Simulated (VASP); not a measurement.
A run of VASP 6.6.1 is set up as follows.

Contents of INCAR:

```
SYSTEM = LuBr5
PREC = Accurate ; ENCUT = 520
EDIFF = 1E-7 ; ISMEAR = 0
SIGMA = 0.1 ; LREAL = .FALSE.
LASPH = .TRUE. ; NELM = 100
ALGO = Normal ; ISIF = 2
LWAVE = .FALSE. ; LCHARG = .TRUE.
GGA = PE ; LELF = .TRUE.
LVHAR = .TRUE. ; NBANDS = 39
```

The input KPOINTS:

```
Automatic mesh
0
G
  3 3 4
  0 0 0
```

The input POSCAR:

```
LuBr5
1.0
    6.6376163000      0.0000000000      0.0000000000
   -3.3188081500      5.7483443400      0.0000000000
    0.0000000000      0.0000000000      5.2892669200
Lu Br
1 5
Direct
    0.0000000000      0.0000000000      0.0000000000
    0.3333333300      0.6666666700      0.0000000000
    0.6666666700      0.3333333300      0.0000000000
    0.5000000000      0.0000000000      0.5000000000
    0.5000000000      0.5000000000      0.5000000000
    0.0000000000      0.5000000000      0.5000000000
```

Potentials or basis: VASP PAW PBE potentials, release 64 (Lu, Br).

Launch:

```sh
$ cat potpaw_PBE.64/Lu/POTCAR potpaw_PBE.64/Br/POTCAR > POTCAR
$ mpirun -np 1 vasp_std > vasp.out
```

Question: Predict the band gap on the k mesh.

Answer: None (metal or under the smearing width).

Question: Predict the pressure.

Answer: -2.4 GPa.

Stress tensor (GPa, compression positive):
```
-5.17  0.00  0.00
 0.00 -5.17  0.00
 0.00  0.00  3.04
```

Caveat: the k mesh is coarse (spacing up to 0.36 Å⁻¹), so the values aren't converged. The run has no spin-orbit coupling, so splittings on Lu are missing.

The PBE single point behind this (6 atoms in its input) took 1.9 min (wall time) on one MPI rank of AMD EPYC 9R45 (Zen 5). The host was shared, so the time is rough.
